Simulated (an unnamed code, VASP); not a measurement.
**Cross-check of KLiF3 between VASP and the unnamed code**

Wanted: the spread between two codes on one cell, functional and k mesh. The cell is generated by rule, not measured, and may not be a known phase. The cell is taken from a series of runs on this material, whose earlier steps may have relaxed, scaled, displaced or heated it; both programs get it as it stands.

Calculated with the unnamed code; plane waves, with VASP 6.6.1 beside it; LDA.

The structure was built from a prototype and need not be the compound's stable phase.

## 1. Set-up

It takes space group Cmmm (No. 65, orthorhombic). Conventional cell: a = 6.051 Å, b = 6.133 Å, c = 4.059 Å, α = 90.00°, β = 90.00°, γ = 90.00°. K has 12 F at 2.96 to 3.07 Å nearest. Nearest to Li lie 6 F at 2.03 to 2.15 Å. F has 2 Li at 2.15 Å and 4 K at 2.96 Å nearest. Nearest to F lie 2 Li at 2.03 Å and 4 K at 3.03 to 3.07 Å. Farther neighbours and most contacts between anions are not listed.

Structure file:

```cif
data_structure
_symmetry_space_group_name_H-M 'Cmmm'
_symmetry_Int_Tables_number 65
_cell_length_a 6.0509
_cell_length_b 6.1330
_cell_length_c 4.0593
_cell_angle_alpha 90.000
_cell_angle_beta 90.000
_cell_angle_gamma 90.000
_cell_volume 150.64
loop_
_atom_site_label
_atom_site_type_symbol
_atom_site_symmetry_multiplicity
_atom_site_Wyckoff_symbol
_atom_site_fract_x
_atom_site_fract_y
_atom_site_fract_z
_atom_site_occupancy
K1 K 2 d 0.00000 0.00000 0.50000 1
Li1 Li 2 b 0.50000 0.00000 0.00000 1
F1 F 4 e 0.25000 0.75000 0.00000 1
F2 F 2 c 0.50000 0.00000 0.50000 1
```

## 2. VASP: single point, LDA

A single point takes one fixed geometry, so differences don't come from the geometry; what else differs is listed under the comparison.

Lines of VASP's logs that name or quote its potential files are left out.

File INCAR:

```
SYSTEM = KLiF3
  ALGO = Normal
  EDIFF = 1E-6
  ENCUT = 520
  GGA = CA
  ISIF = 2
  ISMEAR = 0
  LASPH = .TRUE.
  LCHARG = .FALSE.
  LREAL = .FALSE.
  LWAVE = .FALSE.
  NBANDS = 24
  NELM = 100
  PREC = Accurate
  SIGMA = 0.1
```

File POSCAR:

```
KLiF3
1.0
    3.0254300000     -3.0665100000      0.0000000000
    3.0254300000      3.0665100000      0.0000000000
    0.0000000000      0.0000000000      4.0593400000
K Li F
1 1 3
Direct
    0.0000000000      0.0000000000      0.5000000000
    0.5000000000      0.5000000000      0.0000000000
    0.5000000000      0.0000000000      0.0000000000
    0.0000000000      0.5000000000      0.0000000000
    0.5000000000      0.5000000000      0.5000000000
```

File KPOINTS:

```
k-points
0
G
  4 4 4
  0 0 0
```

Potentials, in the order of the species: K_sv, Li_sv and F (LDA family, release 64).

On the command line:

```
> mpirun -np 1 vasp_std > vasp.out
```

Numbers of over 12 decimals in the logs are rounded to 6 here.

What it wrote:

```text
[banner, memory and clock lines left out]
POSCAR found type information on POSCAR K LiF
 POSCAR found :  3 types and       5 ions
 LDA part: xc-table for (Slater(with rela. corr.)+CA(PZ))
 , standard interpolation
 POSCAR, INCAR and KPOINTS ok, starting setup
 FFT: planning ... GRIDC
 FFT: planning ... GRID_SOFT
 FFT: planning ... GRID
 WAVECAR not read
 entering main loop
N       E                     dE             d eps       ncg     rms          rms(c)
DAV:   1     0.257565065000E+03    0.25757E+03   -0.16842E+04  1008   0.134E+03
DAV:   2    -0.403249713114E+01   -0.26160E+03   -0.25357E+03  1200   0.376E+02
DAV:   3    -0.205772170657E+02   -0.16545E+02   -0.16261E+02  1560   0.818E+01
DAV:   4    -0.219379209827E+02   -0.13607E+01   -0.13593E+01  1624   0.148E+01
DAV:   5    -0.219600126689E+02   -0.22092E-01   -0.22091E-01  1400   0.164E+00    0.555E+00
DAV:   6    -0.210826318143E+02    0.87738E+00   -0.29505E+00  1184   0.110E+01    0.435E+00
DAV:   7    -0.213536169775E+02   -0.27099E+00   -0.26608E+00  1280   0.825E+00    0.601E+00
DAV:   8    -0.209529483456E+02    0.40067E+00   -0.22497E-01  1280   0.404E+00    0.236E+00
DAV:   9    -0.209321799517E+02    0.20768E-01   -0.27755E-01  1280   0.314E+00    0.238E+00
DAV:  10    -0.209040046389E+02    0.28175E-01   -0.20852E-01  1352   0.224E+00    0.126E+00
DAV:  11    -0.208952256877E+02    0.87790E-02   -0.34115E-02  1408   0.100E+00    0.468E-01
DAV:  12    -0.208944746023E+02    0.75109E-03   -0.41688E-03  1368   0.372E-01    0.127E-01
DAV:  13    -0.208943948015E+02    0.79801E-04   -0.38167E-04  1304   0.119E-01    0.423E-02
DAV:  14    -0.208944401317E+02   -0.45330E-04   -0.23868E-04  1368   0.905E-02    0.951E-02
DAV:  15    -0.208943893546E+02    0.50777E-04   -0.13313E-04  1424   0.622E-02    0.637E-03
DAV:  16    -0.208943903519E+02   -0.99736E-06   -0.36317E-06  1088   0.115E-02
   1 F= -.20894390E+02 E0= -.20862208E+02  d E =-.643655E-01
```

OUTCAR, selected parts (step 2):

```text
 ion  position               nearest neighbor table
   1  0.000  0.000  0.500-
   2  0.500  0.500  0.000-   5 2.03   5 2.03   3 2.15   4 2.15   3 2.15   4 2.15
   3  0.500  0.000  0.000-   2 2.15   2 2.15
   4  0.000  0.500  0.000-   2 2.15   2 2.15
   5  0.500  0.500  0.500-   2 2.03   2 2.03

----------------------------------------------------------------------------------------

  volume of cell :      75.3211

  direct lattice vectors                    reciprocal lattice vectors
     3.025430000 -3.066510000  0.000000000     0.165265764 -0.163051808  0.000000000
     3.025430000  3.066510000  0.000000000     0.165265764  0.163051808  0.000000000
     0.000000000  0.000000000  4.059340000     0.000000000  0.000000000  0.246345465

 Following reciprocal coordinates:
            Coordinates               Weight
  0.000000  0.000000  0.000000      1.000000
  0.250000  0.000000  0.000000      4.000000
  0.500000  0.000000  0.000000      2.000000
  0.250000  0.250000  0.000000      2.000000
  0.500000  0.250000  0.000000      4.000000
 -0.250000  0.250000  0.000000      2.000000
  0.500000  0.500000  0.000000      1.000000
  0.000000  0.000000  0.250000      2.000000
  0.250000  0.000000  0.250000      8.000000
  0.500000  0.000000  0.250000      4.000000
  0.250000  0.250000  0.250000      4.000000
  0.500000  0.250000  0.250000      8.000000
 -0.250000  0.250000  0.250000      4.000000
  0.500000  0.500000  0.250000      2.000000
  0.000000  0.000000  0.500000      1.000000
  0.250000  0.000000  0.500000      4.000000
  0.500000  0.000000  0.500000      2.000000
  0.250000  0.250000  0.500000      2.000000
  0.500000  0.250000  0.500000      4.000000
 -0.250000  0.250000  0.500000      2.000000
[...]
12      -4.8821      2.00000
     13      -4.6656      2.00000
     14      -4.6241      2.00000
     15      -4.1281      1.89885
     16      -4.0412      1.31769
     17      -4.0361      1.26417
     18       5.2017      0.00000
     19       7.0781      0.00000
     20       7.0860      0.00000
     21       7.9898      0.00000
     22       8.1829      0.00000
     23       8.4442      0.00000
     24      10.3058      0.00000

 k-point    14 :       0.5000    0.5000    0.2500
  band No.  band energies     occupation
      1     -43.7311      2.00000
      2     -29.0724      2.00000
      3     -22.7851      2.00000
      4     -22.6798      2.00000
      5     -22.6654      2.00000
      6     -12.8612      2.00000
      7     -12.8597      2.00000
      8     -12.8408      2.00000
      9      -5.7519      2.00000
     10      -5.1556      2.00000
     11      -5.0373      2.00000
     12      -5.0172      2.00000
     13      -4.4943      2.00000
     14      -4.1534      1.95421
     15      -4.1178      1.86481
     16      -4.1168      1.86094
     17      -3.9529      0.40184
     18       6.6020      0.00000
     19       6.6746      0.00000
     20       6.7020      0.00000
     21       7.5714      0.00000
     22       9.1304      0.00000
     23       9.3077      0.00000
     24       9.3770      0.00000

 k-point    15 :       0.0000    0.0000    0.5000
  band No.  band energies     occupation
      1     -43.7313      2.00000
      2     -29.0792      2.00000
      3     -22.8005      2.00000
      4     -22.7843      2.00000
      5     -22.5347      2.00000
      6     -12.8380      2.00000
      7     -12.7708      2.00000
      8     -12.7665      2.00000
      9      -5.2892      2.00000
     10      -5.2395      2.00000
     11      -4.9198      2.00000
     12      -4.8980      2.00000
     13      -4.5812      2.00000
     14      -4.5772      2.00000
     15      -4.5322      2.00000
     16      -4.2083      1.99446
     17      -4.1686      1.97304
     18       5.4809      0.00000
     19       6.4975      0.00000
     20       7.1434      0.00000
     21       8.2658      0.00000
     22       8.3552      0.00000
     23       8.6595      0.00000
     24      10.1642      0.00000

 k-point    16 :       0.2500    0.0000    0.5000
  band No.  band energies     occupation
      1     -43.7311      2.00000
      2     -29.0758      2.00000
      3     -22.8031      2.00000
      4     -22.7501      2.00000
      5     -22.5734      2.00000
      6     -12.8631      2.00000
      7     -12.8094      2.00000
      8     -12.7592      2.00000
      9      -5.3851      2.00000
     10      -5.2374      2.00000
     11      -5.1296      2.00000
     12      -4.6837      2.00000
     13      -4.6237      2.00000
     14      -4.6171      2.00000
     15      -4.3375      2.00000
     16      -4.1650      1.96926
     17      -4.1133      1.84713
     18       6.0487      0.00000
     19       6.6373      0.00000
     20       7.5046      0.00000
     21       7.9235      0.00000
     22       8.3984      0.00000
     23       8.5713      0.00000
     24      10.1159      0.00000

------------------------ aborting loop because EDIFF is reached ----------------------------------------

  FORCE on cell =-STRESS in cart. coord.  units (eV):
  Direction    XX          YY          ZZ          XY          YZ          ZX
  --------------------------------------------------------------------------------------
  augment    81.90049    82.09501    81.94369     0.00000     0.00000     0.00000
  -------------------------------------------------------------------------------------
  Total       -4.0410014     -4.0578891     -3.6987813      0.0000000      0.0000000      0.0000000
  in kB      -85.9572812    -86.3165040    -78.6778199      0.0000000      0.0000000      0.0000000
  external PRESSURE =     -83.6505350 kB  Pullay stress =       0.0000000 kB

 VOLUME and BASIS-vectors are now :
 -----------------------------------------------------------------------------
  energy-cutoff  :      520.00
  volume of cell :       75.32
      direct lattice vectors                 reciprocal lattice vectors
     3.025430000 -3.066510000  0.000000000     0.165265764 -0.163051808  0.000000000
     3.025430000  3.066510000  0.000000000     0.165265764  0.163051808  0.000000000
     0.000000000  0.000000000  4.059340000     0.000000000  0.000000000  0.246345465

 POSITION                                       TOTAL-FORCE (eV/Angst)
 -----------------------------------------------------------------------------------
      0.00000      0.00000      2.02967         0.000000     -0.000000      0.000000
      3.02543      0.00000      0.00000        -0.000000     -0.000000      0.000000
      1.51272     -1.53326      0.00000         0.000000     -0.000000      0.000000
      1.51272      1.53326      0.00000         0.000000     -0.000000      0.000000
      3.02543      0.00000      2.02967        -0.000000      0.000000      0.000000
 -----------------------------------------------------------------------------------
    total drift:                                0.000000      0.000000     -0.000000

  FREE ENERGIE OF THE ION-ELECTRON SYSTEM (eV)
  ---------------------------------------------------
  free  energy   TOTEN  =       -20.8943903519 eV

  energy  without entropy=      -20.8300248234  energy(sigma->0) =      -20.86220759

[... 5 further parts left out ...]
```

The run ends at a pressure of -8.37 GPa.

## 3. The unnamed code: single point, LDA

The unnamed code runs on its default PAW (the set named soft_2) files.

The same cell, functional (in two slightly different forms), mesh and smearing now go to the unnamed code, which takes its cutoff from its data sets.

File input.yaml:

```yaml
crystal:
  lattice:
    - [3.02543, -3.06651, 0.0]
    - [3.02543, 3.06651, 0.0]
    - [0.0, 0.0, 4.05934]
  atoms:
    - { symbol: K, position: [0.0, 0.0, 0.5] }
    - { symbol: Li, position: [0.5, 0.5, 0.0] }
    - { symbol: F, position: [0.5, 0.0, 0.0] }
    - { symbol: F, position: [0.0, 0.5, 0.0] }
    - { symbol: F, position: [0.5, 0.5, 0.5] }
kpoints:
  mp_grid: { grid: [4, 4, 4] }
hamiltonian:
  xc: lda
scf:
  occupations: { method: gaussian, width: 0.1 }
output:
  forces: true
  stress: true
  eigenvalues: true
```

On the command line:

```
> dft run input.yaml --threads 8 --pin off --max-ram 14336MiB --backend cpu --events-out ev --progress --plain --runs-dir out
```

What it wrote:

```text
Engine: dft, x86_64-unknown-linux-gnu
Pseudopotentials: kind: paw
Pseudopotential: K, paw, valence charge 9, recommended cutoff 420 eV (normal), K.paw
Pseudopotential: Li, paw, valence charge 3, recommended cutoff 420 eV (normal), Li.paw
Pseudopotential: F, paw, valence charge 7, recommended cutoff 420 eV (normal), F.paw
Functional definition: SPW92
  exchange = slater_x
  correlation = pw_c
Crystal: 5 atoms, lattice volume = 75.321 Å³
Basis set: ecut = 420 eV, 1473 PW (Γ)
Bands: 22, of which v1, the nominal top of the filled ones, is band 17 counted from 1 (16 counted from 0)
Symmetry: 8 space group operations
Space group: Cmmm (ITA 65), of the structure as read, at distance tolerance 4.2e-5 Å
k-points: 21 of 64
Non-local potential: K, projectors of the file, l = 0: 3, l = 1: 2, l = 2: 2
Non-local potential: Li, projectors of the file, l = 0: 3, l = 1: 2, l = 2: 1
Non-local potential: F, projectors of the file, l = 0: 2, l = 1: 2, l = 2: 1
PAW form: soft (Blöchl's): semilocal exchange-correlation on the pseudo side does not see the compensation charge
PAW frozen core: K, regenerated for the run's functional, and the local potential with it (the file was generated under x = pbe(κ = 0.804, μ = 0.219515), c = pbe(β = 0.066725))
PAW frozen core: F, regenerated for the run's functional, and the local potential with it (the file was generated under x = pbe(κ = 0.804, μ = 0.219515), c = pbe(β = 0.066725))
PAW one-centre angular grid: K, 110 points (default); XC on 64 Gauss nodes
PAW one-centre angular grid: Li, 110 points (default); XC on 64 Gauss nodes
PAW one-centre angular grid: F, 110 points (default); XC on 64 Gauss nodes
Initial density: superposition of atomic densities (neutral atoms: chi_scale 0, normalization atom), corrected by the library's trained network
Initial wavefunctions: pseudopotential atomic-orbital guess
Functional: x = slater, c = lda
SCF iter   1: F=—  HF=-4081.426129 eV  |F-HF|=—  |Δ(HF+E_count)|=         —  Δρ=1.98e-2  dr2=2.34e-1  ethr=1.77e-3  ⟨swp⟩=4.7  Hψ=2018  notcnv=0
preconditioner: auto → LDOS  [metal: Δε(μ)=0.008 eV  Ē_g=16.456 eV  σ=0.100 eV  W_gap=0.05  n_scr=18 (ndim 8)  ℏωp=23.0 eV  f_vac=0.055  D(μ)=12.50/eV (n_scr^D=202)  β→1.0]
SCF iter   2: F=—  HF=-4081.366727 eV  |F-HF|=—  |Δ(HF+E_count)|=   5.94e-2  Δρ=7.84e-3  dr2=3.33e-2  ethr=7.08e-4  ⟨swp⟩=3.0  Hψ=1070  notcnv=0  defer=21
SCF iter   3: F=—  HF=-4081.365970 eV  |F-HF|=—  |Δ(HF+E_count)|=   7.57e-4  Δρ=8.96e-3  dr2=3.77e-2  ethr=1.01e-4  ⟨swp⟩=2.8  Hψ=752  notcnv=0  defer=21
SCF iter   4: F=—  HF=-4081.362732 eV  |F-HF|=—  |Δ(HF+E_count)|=   3.24e-3  Δρ=3.24e-3  dr2=2.77e-3  ethr=1.01e-4  ⟨swp⟩=1.0  Hψ=441  notcnv=0  defer=21
SCF iter   5: F=—  HF=-4081.362496 eV  |F-HF|=—  |Δ(HF+E_count)|=   2.36e-4  Δρ=2.40e-3  dr2=3.52e-3  ethr=8.39e-6  ⟨swp⟩=2.0  Hψ=609  notcnv=0  defer=21
SCF iter   6: F=—  HF=-4081.362380 eV  |F-HF|=—  |Δ(HF+E_count)|=   1.15e-4  Δρ=1.25e-3  dr2=1.10e-3  ethr=8.39e-6  ⟨swp⟩=1.0  Hψ=441  notcnv=0  defer=21
SCF iter   7: F=—  HF=-4081.362339 eV  |F-HF|=—  |Δ(HF+E_count)|=   4.15e-5  Δρ=8.40e-4  dr2=4.27e-4  ethr=3.32e-6  ⟨swp⟩=1.0  Hψ=441  notcnv=0  defer=21
SCF iter   8: F=—  HF=-4081.362324 eV  |F-HF|=—  |Δ(HF+E_count)|=   1.50e-5  Δρ=4.18e-4  dr2=1.38e-4  ethr=1.29e-6  ⟨swp⟩=1.0  Hψ=441  notcnv=0  defer=21
SCF iter   9: F=—  HF=-4081.362321 eV  |F-HF|=—  |Δ(HF+E_count)|=   2.77e-6  Δρ=1.88e-4  dr2=2.77e-5  ethr=4.20e-7  ⟨swp⟩=1.0  Hψ=441  notcnv=0  defer=21
SCF iter  10: F=—  HF=-4081.362322 eV  |F-HF|=—  |Δ(HF+E_count)|=   1.23e-6  Δρ=6.52e-5  dr2=3.05e-6  ethr=8.39e-8  ⟨swp⟩=1.0  Hψ=451  notcnv=0  defer=19
SCF iter  11: F=-4081.362323 eV  HF=-4081.362323 eV  |F-HF|=3.61e-9  |Δ(HF+E_count)|=   1.72e-7  Δρ=1.07e-5  dr2=2.22e-8  ethr=3.03e-10  ⟨swp⟩=6.9  Hψ=1935  notcnv=0
SCF 1 converged in 11 iterations: F = -4081.362323 eV  dr2 = 2.22e-8
  greatest PAW one-centre occupation: 1.000 electrons in one spin orbital (limit 2), on the Li atom at site 1 (counted from 0), in its partial waves of l = 0
SCF converged after 11 iterations
Free energy (F): -4081.362323 eV
Harris-Foulkes:  -4081.362323 eV  (|F-HF|=3.61e-9)
Internal energy: -4081.297831 eV  (E = F + TS)
E sigma→0 (E₀):  -4081.330077 eV
Entropy (-TS):   -0.064491 eV (-12.898 meV/atom)
Fermi energy:    -1.126559 eV
--- Per-component energies (eV) ---
  E_band       = -343.699288
  E_kinetic    = 881.655552
  E_local      = -2421.273048  (includes V_loc(G=0)·N_el)
  E_nonlocal   = 209.961099
  E_hartree    = 850.948407
  E_xc         = -374.290815
  E_vxc        = -475.940170  (∫ρ·V_xc dr)
  E_paw        = -1321.268723  (= ΣΔE_a)
  E_vpaw       = -240.005687  (= ΣTr[D̂ρ^β])
  E_aug_tail   = 0.005977  (compensation charges beyond the density's cutoff)
  E_ewald      = -1907.633536
  E_core_change = 0.597255  (= ΣΔE_core)
  E_smearing   = -0.064491  (= −TS)
  E_closure    = 0.000000  (closes the sum)
  Σ components = -4081.362323   (vs F -4081.362323, Δ=0.00e0)
--- Forces (eV/Å), atoms counted from 1 ---
  atom   1  K     -0.00000000     0.00000000     0.00000000
  atom   2  Li    -0.00000000     0.00000000     0.00000000
  atom   3  F      0.00000000    -0.00000000     0.00000000
  atom   4  F      0.00000000     0.00000000     0.00000000
  atom   5  F      0.00000000     0.00000000     0.00000000
  max |Σ_I F_I| component: 8.68e-30 eV/Å
--- Stress (GPa, compression-positive) ---
       -8.411411       0.000000       0.000000
        0.000000      -8.437509       0.000000
        0.000000       0.000000      -7.707992
  P = ⅓ Tr σ = -8.1856 GPa (-81.856 kbar)
--- Band table (eV; the first three rows and the last of 21) ---
  k-point 0: bands = [... 13 lower, -1.4372, -1.1709, -1.1243, -1.1087, 6.1607, 8.9146, 9.1309, 11.0938, ... 1 higher]
  k-point 1: bands = [... 13 lower, -1.5435, -1.4727, -1.2240, -1.1978, 7.0146, 9.3971, 9.5667, 11.2464, ... 1 higher]
  k-point 2: bands = [... 13 lower, -1.6902, -1.6453, -1.3220, -1.2822, 8.3812, 9.3932, 10.0391, 11.1431, ... 1 higher]
  k-point 20: bands = [... 13 lower, -1.2442, -1.0580, -1.0180, -1.0135, 9.1117, 9.1672, 9.2439, 11.7264, ... 1 higher]
```

It took 0.37 s on 8 threads of Intel Xeon 6975P-C (Granite Rapids), shared host; peak memory 0.41 GiB.

The run ends at a pressure of -8.19 GPa.

## 4. Side by side

Known differences besides the potentials themselves: the two LDA forms differ slightly; the cutoff is 420 eV in the unnamed code and 520 eV in VASP; VASP's log shows a relativistic correction to its local exchange, the unnamed code's none. Total energies have different zeros and are not compared.

Compared:

```
      quantity  unnamed  VASP  difference
pressure (GPa)   -8.19  -8.37       +0.18
```

## 5. Results

```
difference in pressure (single point, LDA) : 0.18 GPa
```

**Reading.** The difference in pressure is 0.18 GPa (single point, LDA), within the 1 GPa picked in this series as the mark of a large difference. Such differences can come from data sets, numerical settings and the points named under the comparisons, not from the functional's error against experiment.

[Lines on the potential files, build, host, timing and source positions are cut from VASP's logs without a mark.]

[Logs are printed without paths, hosts, clocks, repeated set-up lines and the standing remarks that a program may print on its own settings, such as how far it seeks lower states.]

[Hosts, paths, dates, database ids (printed as entryN), source tags and the programs' standing remarks are cut or masked in the printed files.]

[VASP runs that did not converge can be left out without a line of their own.]
